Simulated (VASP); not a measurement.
A run of VASP 6.6.1:

INCAR

```
  ALGO = Fast
  EDIFF = 1E-7
  ENCUT = 520
  GGA = PE
  ISIF = 2
  ISMEAR = -1
  LASPH = True
  LCHARG = False
  LREAL = Auto
  LWAVE = False
  NBANDS = 76
  NELM = 100
  PREC = Accurate
  SIGMA = 0.1
```

Contents of KPOINTS:

```
k-points
0
Gamma
  3 3 3
```

File POSCAR:

```
Y2In4AsS8
1.0
    0.1632200000      5.3534110000      5.3827250000
    5.4957950000      0.0388170000      5.5071280000
    5.4327760000      5.4147950000      0.1018370000
Y In S As
2 4 8 1
Direct
   -0.0007168228      0.9986098900      0.0064708649
    0.2538046913      0.2413395008      0.2546286791
    0.6239521451      0.6104275439      0.6355113642
    0.1150715037      0.6397615531      0.6158368548
    0.6193492166      0.6204610227      0.1397352357
    0.6181289149      0.1296024785      0.6359633353
    0.3607029002      0.4100656941      0.3881027087
    0.4140292037      0.8380600009      0.8755163458
    0.3705472234      0.3993736553      0.8274630768
    0.8663768032      0.4152045849      0.8749681004
    0.8311369802      0.3758665534      0.3964274060
    0.8690089317      0.8578369366      0.8705881515
    0.3989798352      0.8160444438      0.3996981538
    0.8859923368      0.8476081114      0.4108578948
    0.5999792422      0.1045700409      0.3328763932
```

Potentials or basis: VASP PAW PBE potentials, release 64 (Y_sv, In_d, S, As).

The run is started by

```bash
$ cat potpaw_PBE.64/Y_sv/POTCAR potpaw_PBE.64/In_d/POTCAR potpaw_PBE.64/S/POTCAR potpaw_PBE.64/As/POTCAR > POTCAR
$ mpirun -np 1 vasp_std > vasp.out
```

Hardware: 1 thread of Intel(R) Xeon(R) 6975P-C (Granite Rapids), on a shared host.

Question: Estimate the wall time of this run.

Answer: Run time: 31 min on 1 thread of Intel(R) Xeon(R) 6975P-C (Granite Rapids) (shared host), peak memory 0.62 GiB. Counts: scf iterations 65, k points 14.
